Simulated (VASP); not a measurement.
Level of theory: PBE GGA, VASP's PBE PAW potentials (set 64) (plane waves; VASP).

VASP input:

File KPOINTS:
```
Automatic mesh
0
Gamma
1 1 1
0 0 0
```

**INCAR**
```
ALGO = Fast
EDIFF = 1E-5
EDIFFG = -0.03
ENCUT = 400
GGA = PE
IBRION = 2
ISIF = 2
ISMEAR = 0
ISPIN = 2
ISYM = 0
LASPH = .TRUE.
LCHARG = .FALSE.
LMAXMIX = 4
LORBIT = 10
LREAL = Auto
LWAVE = .TRUE.
MAGMOM = 63*0.0476
NELM = 100
NELMIN = 4
NSW = 60
NUPDOWN = 3
PREC = Normal
SIGMA = 0.05
SYSTEM = Ga32P31
```

File POSCAR:
```
Ga32P31
1.0
 11.0671092084   0.0000000000   0.0000000000
  0.0000000000  11.0671092084   0.0000000000
  0.0000000000   0.0000000000  11.0671092084
Ga P
32 31
Direct
  0.5000000000   0.0000000000   0.0000000000
  0.7500000000   0.2500000000   0.0000000000
  0.7500000000   0.0000000000   0.2500000000
  0.0000000000   0.0000000000   0.0000000000
  0.2500000000   0.2500000000   0.0000000000
  0.5000000000   0.5000000000   0.0000000000
  0.7500000000   0.7500000000   0.0000000000
  0.2500000000   0.0000000000   0.2500000000
  0.5018570000   0.2545110000   0.2512540000
  0.7455810000   0.4966930000   0.2513330000
  0.5000000000   0.0000000000   0.5000000000
  0.7545380000   0.2463310000   0.5027220000
  0.7500000000   0.0000000000   0.7500000000
  0.0000000000   0.5000000000   0.0000000000
  0.2500000000   0.7500000000   0.0000000000
  0.0000000000   0.2500000000   0.2500000000
  0.2500000000   0.5000000000   0.2500000000
  0.5000000000   0.7500000000   0.2500000000
  0.0000000000   0.0000000000   0.5000000000
  0.2500000000   0.2500000000   0.5000000000
  0.5032530000   0.4955100000   0.4965560000
  0.7500000000   0.7500000000   0.5000000000
  0.2500000000   0.0000000000   0.7500000000
  0.5000000000   0.2500000000   0.7500000000
  0.7500000000   0.5000000000   0.7500000000
  0.0000000000   0.7500000000   0.2500000000
  0.0000000000   0.5000000000   0.5000000000
  0.2500000000   0.7500000000   0.5000000000
  0.0000000000   0.2500000000   0.7500000000
  0.2500000000   0.5000000000   0.7500000000
  0.5000000000   0.7500000000   0.7500000000
  0.0000000000   0.7500000000   0.7500000000
  0.6250000000   0.1250000000   0.1250000000
  0.8750000000   0.3750000000   0.1250000000
  0.8750000000   0.1250000000   0.3750000000
  0.1250000000   0.1250000000   0.1250000000
  0.3750000000   0.3750000000   0.1250000000
  0.6250000000   0.6250000000   0.1250000000
  0.8750000000   0.8750000000   0.1250000000
  0.3750000000   0.1250000000   0.3750000000
  0.8750000000   0.6250000000   0.3750000000
  0.6250000000   0.1250000000   0.6250000000
  0.8750000000   0.3750000000   0.6250000000
  0.8750000000   0.1250000000   0.8750000000
  0.1250000000   0.6250000000   0.1250000000
  0.3750000000   0.8750000000   0.1250000000
  0.1250000000   0.3750000000   0.3750000000
  0.3750000000   0.6250000000   0.3750000000
  0.6250000000   0.8750000000   0.3750000000
  0.1250000000   0.1250000000   0.6250000000
  0.3750000000   0.3750000000   0.6250000000
  0.6250000000   0.6250000000   0.6250000000
  0.8750000000   0.8750000000   0.6250000000
  0.3750000000   0.1250000000   0.8750000000
  0.6250000000   0.3750000000   0.8750000000
  0.8750000000   0.6250000000   0.8750000000
  0.1250000000   0.8750000000   0.3750000000
  0.1250000000   0.6250000000   0.6250000000
  0.3750000000   0.8750000000   0.6250000000
  0.1250000000   0.3750000000   0.8750000000
  0.3750000000   0.6250000000   0.8750000000
  0.6250000000   0.8750000000   0.8750000000
  0.1250000000   0.8750000000   0.8750000000
```

POTCAR, in this order: Ga P (PBE.64 set). Program: vasp_gam.

What VASP printed:

OSZICAR:
```
...
DAV:   1    -0.277183199364E+03   -0.39020E-02   -0.19200E-01   688   0.786E-01    0.221E-01
RMM:   2    -0.277183926005E+03   -0.72664E-03   -0.10019E-02   632   0.220E-01    0.693E-02
RMM:   3    -0.277184141573E+03   -0.21557E-03   -0.24997E-03   674   0.101E-01    0.617E-02
RMM:   4    -0.277184151397E+03   -0.98246E-05   -0.30167E-04   651   0.412E-02    0.478E-02
RMM:   5    -0.277184144456E+03    0.69417E-05   -0.12278E-04   630   0.222E-02    0.198E-02
RMM:   6    -0.277184145869E+03   -0.14137E-05   -0.38048E-05   450   0.124E-02
  26 F= -.27718415E+03 E0= -.27716499E+03  d E =-.484830E-02  mag=     3.0000
       N       E                     dE             d eps       ncg     rms          rms(c)
DAV:   1    -0.277185775902E+03   -0.16314E-02   -0.67456E-01   632   0.148E+00    0.409E-01
RMM:   2    -0.277188368915E+03   -0.25930E-02   -0.35218E-02   632   0.412E-01    0.128E-01
RMM:   3    -0.277189159101E+03   -0.79019E-03   -0.87603E-03   677   0.189E-01    0.117E-01
RMM:   4    -0.277189187417E+03   -0.28316E-04   -0.10173E-03   648   0.765E-02    0.902E-02
RMM:   5    -0.277189163662E+03    0.23755E-04   -0.43498E-04   636   0.417E-02    0.352E-02
RMM:   6    -0.277189169907E+03   -0.62451E-05   -0.13068E-04   643   0.230E-02    0.193E-02
RMM:   7    -0.277189158455E+03    0.11453E-04   -0.38505E-05   439   0.109E-02    0.900E-03
RMM:   8    -0.277189157934E+03    0.52075E-06   -0.13057E-05   385   0.656E-03
  27 F= -.27718916E+03 E0= -.27717025E+03  d E =-.986037E-02  mag=     3.0000
       N       E                     dE             d eps       ncg     rms          rms(c)
DAV:   1    -0.277189182574E+03   -0.24119E-04   -0.97971E-02   688   0.563E-01    0.155E-01
RMM:   2    -0.277189572591E+03   -0.39002E-03   -0.50547E-03   632   0.157E-01    0.476E-02
RMM:   3    -0.277189682986E+03   -0.11039E-03   -0.12300E-03   678   0.717E-02    0.444E-02
RMM:   4    -0.277189686762E+03   -0.37764E-05   -0.14403E-04   639   0.287E-02    0.341E-02
RMM:   5    -0.277189682511E+03    0.42515E-05   -0.61448E-05   556   0.157E-02
  28 F= -.27718968E+03 E0= -.27717092E+03  d E =-.103849E-01  mag=     3.0000
       N       E                     dE             d eps       ncg     rms          rms(c)
DAV:   1    -0.277195036528E+03   -0.53498E-02   -0.18246E-01   656   0.782E-01    0.246E-01
RMM:   2    -0.277196015485E+03   -0.97896E-03   -0.12168E-02   632   0.242E-01    0.618E-02
RMM:   3    -0.277196243640E+03   -0.22815E-03   -0.24671E-03   666   0.108E-01    0.595E-02
RMM:   4    -0.277196249593E+03   -0.59537E-05   -0.32530E-04   659   0.439E-02    0.456E-02
RMM:   5    -0.277196238207E+03    0.11387E-04   -0.12922E-04   634   0.233E-02    0.148E-02
RMM:   6    -0.277196241245E+03   -0.30389E-05   -0.36193E-05   449   0.126E-02
  29 F= -.27719624E+03 E0= -.27717750E+03  d E =-.655873E-02  mag=     3.0000
       N       E                     dE             d eps       ncg     rms          rms(c)
DAV:   1    -0.277197254446E+03   -0.10162E-02   -0.23179E-01   648   0.882E-01    0.279E-01
RMM:   2    -0.277198543429E+03   -0.12890E-02   -0.15670E-02   632   0.274E-01    0.704E-02
RMM:   3    -0.277198837618E+03   -0.29419E-03   -0.31528E-03   666   0.122E-01    0.683E-02
RMM:   4    -0.277198846260E+03   -0.86420E-05   -0.42162E-04   662   0.497E-02    0.529E-02
RMM:   5    -0.277198830163E+03    0.16096E-04   -0.16587E-04   631   0.263E-02    0.170E-02
RMM:   6    -0.277198835436E+03   -0.52725E-05   -0.50157E-05   517   0.144E-02
  30 F= -.27719884E+03 E0= -.27718012E+03  d E =-.915293E-02  mag=     3.0000
       N       E                     dE             d eps       ncg     rms          rms(c)
DAV:   1    -0.277202718303E+03   -0.38881E-02   -0.14799E-01   666   0.705E-01    0.199E-01
RMM:   2    -0.277203401518E+03   -0.68321E-03   -0.84216E-03   632   0.204E-01    0.541E-02
RMM:   3    -0.277203580122E+03   -0.17860E-03   -0.18872E-03   673   0.926E-02    0.573E-02
RMM:   4    -0.277203585048E+03   -0.49264E-05   -0.23371E-04   653   0.370E-02    0.435E-02
RMM:   5    -0.277203576659E+03    0.83895E-05   -0.94700E-05   629   0.199E-02
  31 F= -.27720358E+03 E0= -.27718478E+03  d E =-.474122E-02  mag=     3.0000
       N       E                     dE             d eps       ncg     rms          rms(c)
DAV:   1    -0.277202299433E+03    0.12856E-02   -0.86779E-01   632   0.170E+00    0.484E-01
RMM:   2    -0.277206261385E+03   -0.39620E-02   -0.48808E-02   632   0.491E-01    0.130E-01
RMM:   3    -0.277207318938E+03   -0.10576E-02   -0.11090E-02   675   0.224E-01    0.136E-01
RMM:   4    -0.277207347645E+03   -0.28706E-04   -0.13362E-03   650   0.890E-02    0.103E-01
RMM:   5    -0.277207303757E+03    0.43888E-04   -0.55245E-04   635   0.482E-02    0.329E-02
RMM:   6    -0.277207323628E+03   -0.19871E-04   -0.16426E-04   642   0.257E-02    0.227E-02
RMM:   7    -0.277207307171E+03    0.16457E-04   -0.32397E-05   434   0.114E-02    0.120E-02
RMM:   8    -0.277207304494E+03    0.26769E-05   -0.37841E-05   462   0.941E-03
  32 F= -.27720730E+03 E0= -.27718848E+03  d E =-.846906E-02  mag=     3.0000
       N       E                     dE             d eps       ncg     rms          rms(c)
DAV:   1    -0.277209583705E+03   -0.22765E-02   -0.11663E-01   688   0.628E-01    0.160E-01
RMM:   2    -0.277210051807E+03   -0.46810E-03   -0.57648E-03   632   0.172E-01    0.476E-02
RMM:   3    -0.277210177706E+03   -0.12590E-03   -0.13401E-03   676   0.783E-02    0.488E-02
RMM:   4    -0.277210182181E+03   -0.44748E-05   -0.16354E-04   651   0.309E-02    0.367E-02
RMM:   5    -0.277210177779E+03    0.44018E-05   -0.71290E-05   617   0.170E-02
  33 F= -.27721018E+03 E0= -.27719142E+03  d E =-.287329E-02  mag=     3.0000
       N       E                     dE             d eps       ncg     rms          rms(c)
DAV:   1    -0.277209914881E+03    0.26730E-03   -0.33565E-01   644   0.107E+00    0.276E-01
RMM:   2    -0.277211244634E+03   -0.13298E-02   -0.16803E-02   632   0.293E-01    0.821E-02
RMM:   3    -0.277211633614E+03   -0.38898E-03   -0.40609E-03   679   0.135E-01    0.820E-02
RMM:   4    -0.277211646767E+03   -0.13153E-04   -0.47354E-04   649   0.529E-02    0.610E-02
RMM:   5    -0.277211637570E+03    0.91965E-05   -0.20681E-04   635   0.293E-02    0.188E-02
RMM:   6    -0.277211642875E+03   -0.53041E-05   -0.52563E-05   520   0.151E-02
  34 F= -.27721164E+03 E0= -.27719302E+03  d E =-.433838E-02  mag=     3.0000
       N       E                     dE             d eps       ncg     rms          rms(c)
DAV:   1    -0.277213181315E+03   -0.15437E-02   -0.49016E-02   680   0.409E-01    0.135E-01
RMM:   2    -0.277213472363E+03   -0.29105E-03   -0.34413E-03   632   0.129E-01    0.341E-02
RMM:   3    -0.277213531685E+03   -0.59322E-04   -0.66598E-04   662   0.575E-02    0.308E-02
RMM:   4    -0.277213533606E+03   -0.19211E-05   -0.91961E-05   620   0.237E-02
  35 F= -.27721353E+03 E0= -.27719487E+03  d E =-.189073E-02  mag=     3.0000
       N       E                     dE             d eps       ncg     rms          rms(c)
DAV:   1    -0.277213845820E+03   -0.31413E-03   -0.37822E-02   672   0.358E-01    0.119E-01
RMM:   2    -0.277214063371E+03   -0.21755E-03   -0.26003E-03   632   0.113E-01    0.325E-02
RMM:   3    -0.277214111438E+03   -0.48068E-04   -0.53368E-04   670   0.507E-02    0.299E-02
RMM:   4    -0.277214113329E+03   -0.18913E-05   -0.68972E-05   579   0.205E-02
  36 F= -.27721411E+03 E0= -.27719543E+03  d E =-.247045E-02  mag=     3.0000
       N       E                     dE             d eps       ncg     rms          rms(c)
DAV:   1    -0.277214807427E+03   -0.69599E-03   -0.32547E-02   656   0.330E-01    0.104E-01
RMM:   2    -0.277214990790E+03   -0.18336E-03   -0.21329E-03   632   0.102E-01    0.277E-02
RMM:   3    -0.277215031442E+03   -0.40652E-04   -0.43719E-04   674   0.459E-02    0.273E-02
RMM:   4    -0.277215032150E+03   -0.70802E-06   -0.54473E-05   544   0.183E-02
  37 F= -.27721503E+03 E0= -.27719630E+03  d E =-.918821E-03  mag=     3.0000
```

OUTCAR:
```
------------------------ aborting loop because EDIFF is reached ----------------------------------------
  FORCE on cell =-STRESS in cart. coord.  units (eV):
  Direction    XX          YY          ZZ          XY          YZ          ZX
  --------------------------------------------------------------------------------------
  Total       -0.9194708     -4.6305338     -0.8708296      1.2600639      0.7116160      0.1724231
  in kB       -1.0867908     -5.4731714     -1.0292981      1.4893630      0.8411118      0.2037996
  external PRESSURE =      -2.5297534 kB  Pullay stress =       0.0000000 kB
  volume of cell :     1355.51
      direct lattice vectors                 reciprocal lattice vectors
    11.067109208  0.000000000  0.000000000     0.090357832  0.000000000  0.000000000
     0.000000000 11.067109208  0.000000000     0.000000000  0.090357832  0.000000000
     0.000000000  0.000000000 11.067109208     0.000000000  0.000000000  0.090357832
  FREE ENERGIE OF THE ION-ELECTRON SYSTEM (eV)
  ---------------------------------------------------
  free  energy   TOTEN  =      -277.2150321499 eV

  energy  without entropy=     -277.1775677455  energy(sigma->0) =     -277.19629995

 total charge

# of ion       s       p       d       tot
------------------------------------------
    1        1.059   1.198   0.151   2.407
    2        1.051   1.225   0.156   2.432
    3        1.050   1.220   0.155   2.425
    4        1.051   1.213   0.152   2.416
    5        1.055   1.214   0.154   2.423
    6        1.051   1.224   0.155   2.430
    7        1.058   1.194   0.150   2.403
    8        1.058   1.199   0.151   2.409
    9        1.139   0.940   0.100   2.179
   10        1.136   0.932   0.100   2.168
   11        1.050   1.220   0.155   2.425
   12        1.127   0.924   0.100   2.151
   13        1.058   1.194   0.150   2.402
   14        1.055   1.214   0.154   2.424
   15        1.051   1.215   0.153   2.419
   16        1.051   1.225   0.155   2.431
   17        1.051   1.224   0.155   2.430
   18        1.050   1.218   0.154   2.423
   19        1.058   1.191   0.149   2.398
   20        1.051   1.226   0.156   2.433
   21        1.130   0.935   0.101   2.165
   22        1.050   1.223   0.156   2.429
   23        1.051   1.212   0.152   2.416
   24        1.051   1.225   0.155   2.431
   25        1.051   1.226   0.156   2.433
   26        1.058   1.200   0.151   2.410
   27        1.051   1.227   0.156   2.435
   28        1.058   1.192   0.149   2.399
   29        1.055   1.212   0.154   2.421
   30        1.055   1.213   0.154   2.422
   31        1.059   1.199   0.151   2.408
   32        1.051   1.213   0.152   2.416
   33        1.024   1.494   0.000   2.518
   34        1.019   1.513   0.000   2.532
   35        1.025   1.489   0.000   2.514
   36        1.017   1.515   0.000   2.532
   37        1.019   1.511   0.000   2.531
   38        1.025   1.491   0.000   2.515
   39        1.017   1.514   0.000   2.531
   40        1.024   1.494   0.000   2.518
   41        1.024   1.495   0.000   2.519
   42        1.025   1.490   0.000   2.515
   43        1.019   1.512   0.000   2.531
   44        1.017   1.516   0.000   2.533
   45        1.017   1.516   0.000   2.533
   46        1.017   1.514   0.000   2.530
   47        1.016   1.510   0.000   2.526
   48        1.025   1.490   0.000   2.514
   49        1.016   1.512   0.000   2.528
   50        1.017   1.516   0.000   2.533
   51        1.019   1.513   0.000   2.532
   52        1.024   1.495   0.000   2.519
   53        1.017   1.514   0.000   2.531
   54        1.017   1.515   0.000   2.532
   55        1.016   1.510   0.000   2.526
   56        1.017   1.515   0.000   2.532
   57        1.027   1.493   0.000   2.519
   58        1.017   1.516   0.000   2.533
   59        1.017   1.514   0.000   2.531
   60        1.025   1.505   0.000   2.531
   61        1.017   1.516   0.000   2.533
   62        1.027   1.493   0.000   2.520
   63        1.015   1.516   0.000   2.532
--------------------------------------------------
tot         65.651  84.391   4.694 154.736

 magnetization (x)

# of ion       s       p       d       tot
------------------------------------------
    1        0.002   0.008   0.004   0.015
    2       -0.002   0.004   0.005   0.006
    3       -0.002   0.004   0.005   0.007
    4       -0.001   0.002   0.003   0.004
    5       -0.002   0.010   0.005   0.013
    6       -0.002   0.004   0.004   0.006
    7        0.002   0.007   0.004   0.013
    8        0.002   0.008   0.004   0.015
    9        0.102   0.082   0.004   0.189
   10        0.097   0.074   0.005   0.176
   11       -0.002   0.004   0.005   0.007
   12        0.083   0.059   0.006   0.148
   13        0.002   0.007   0.004   0.013
   14       -0.002   0.009   0.005   0.013
   15       -0.001   0.002   0.003   0.004
   16       -0.002   0.003   0.004   0.006
   17       -0.002   0.004   0.004   0.006
   18       -0.002   0.004   0.005   0.007
...
```
(Selected blocks of OUTCAR.)

File CONTCAR:
```
Ga32P31
   1.00000000000000
    11.0671092083999998    0.0000000000000000    0.0000000000000000
     0.0000000000000000   11.0671092083999998    0.0000000000000000
     0.0000000000000000    0.0000000000000000   11.0671092083999998
  Ga              P
    32    31
Direct
     0.5012679224112866    0.0002799870624133    0.0038232348238881
     0.7497361294243503    0.2478318905143598    0.9990170387742697
     0.7485625744259804    0.0043412491958225    0.2518334933185144
     0.9984923718162093    0.9994535006875905    0.9999112724256567
     0.2494796555905877    0.2498506904461383    0.9998267281679598
     0.5004384449758965    0.5022687784917259    0.0000570256847869
     0.7486964880604965    0.7491397878628540    0.0039220263928762
     0.2530977220703090    0.0000829798669303    0.2503966743360243
     0.5079658821888103    0.2715039249504816    0.2588257383450099
     0.7430775206662218    0.4758611186529333    0.2612858270854824
     0.5010566472877104    0.0043340765195130    0.4986806157580045
     0.7382154062118407    0.2772301864920784    0.4900941967768683
     0.7484070234170391    0.0006575003121698    0.7465503714602713
     0.0004814369576541    0.4997608943722268    0.0011251051285477
     0.2508932476909472    0.7493819832833138    0.0004886044632609
     0.0001355361635511    0.2472786937978353    0.2495878981671878
     0.2500168442251937    0.5016637525521781    0.2506024523427989
     0.5020319248432297    0.7449014512852947    0.2514272918824543
     0.9959635225898983    0.0010531486893007    0.4984324651954000
     0.2488186107693495    0.2475932047630655    0.4997891404325612
     0.5125785707414781    0.4754508783566885    0.4930196608444477
     0.7490725482643062    0.7467524766212266    0.4989432084498148
     0.2499340139169799    0.9990996416933682    0.7490537556620183
     0.4994076288828785    0.2468341104627040    0.7510624612633400
     0.7507090140502964    0.5030135601607689    0.7516943035023118
     0.9972190057747502    0.7499395573053357    0.2511259166766872
     0.0013053164550520    0.5033875121374991    0.5003862281598755
     0.2545857386864424    0.7487756300876481    0.4975696197536667
     0.9987003133626500    0.2503670434147899    0.7485969603494727
     0.2514712738212169    0.4995432319483865    0.7489391226085649
     0.5011904926809081    0.7496988977790068    0.7467713397307607
     0.0002093628520341    0.7502108617928003    0.7494053673064548
     0.6228693711616878    0.1301534874877082    0.1288174866956724
     0.8773310864191725    0.3703143401163759    0.1222507912757465
     0.8694343103514026    0.1319602907957509    0.3776512275602101
     0.1260852490825224    0.1229449871345284    0.1248188762422881
     0.3724054329768305    0.3786804921150076    0.1223087614866930
     0.6283380066021828    0.6181522536207400    0.1300576627475753
     0.8726503615620779    0.8773115670321580    0.1272575252263756
     0.3779361720922804    0.1296402581979747    0.3726797863795606
     0.8719352249243036    0.6207625597223043    0.3734908131262375
     0.6268940917758851    0.1309960209119608    0.6204612058492545
     0.8767335972342440    0.3805846513475299    0.6267334062263465
     0.8741458311346237    0.1236121922545938    0.8727533783074354
     0.1240053322875854    0.6262796024967762    0.1260745328160842
     0.3772607424336499    0.8717571625669259    0.1269996216853098
     0.1244101955698417    0.3747214186758965    0.3749069684292621
     0.3810699983896098    0.6174796921157388    0.3776993959371709
     0.6247533355946285    0.8749206153827824    0.3749947962244107
     0.1228935138460715    0.1232528776854969    0.6243361227119398
     0.3731665158271132    0.3697235907007148    0.6266840061896312
     0.6239009108236853    0.6203496549347828    0.6217890646996157
     0.8733250848104069    0.8729806909263472    0.6232301053770936
     0.3746895293251231    0.1224271170078857    0.8769061776416254
     0.6246155903165030    0.3749671723241704    0.8746935715439307
     0.8753761877161028    0.6269405291650900    0.8774484742121618
     0.1252150495824985    0.8751768664402221    0.3746937598282301
     0.1278368054953973    0.6269230664525749    0.6243135451576157
     0.3769289351045346    0.8770007009465768    0.6225747537393750
     0.1247748379261749    0.3751187862372310    0.8740009492325180
     0.3759922636097727    0.6261116154677215    0.8733516772478838
     0.6249055173949533    0.8748209028244028    0.8752421774288297
     0.1251317273535807    0.8744376353535852    0.8753992335046809
```

The supercell is sampled at Γ alone, which is coarse: total energies, pressure and levels can be off, energies of defects by several tenths of an eV.

The cell is a supercell with a defect, built from GaP (zinc blende): vac_P, a neutral phosphorus vacancy. NUPDOWN = 3 holds the total moment at 3 μB, so the energy and the relaxed geometry are those of a forced high-spin state, which need not be the ground state.
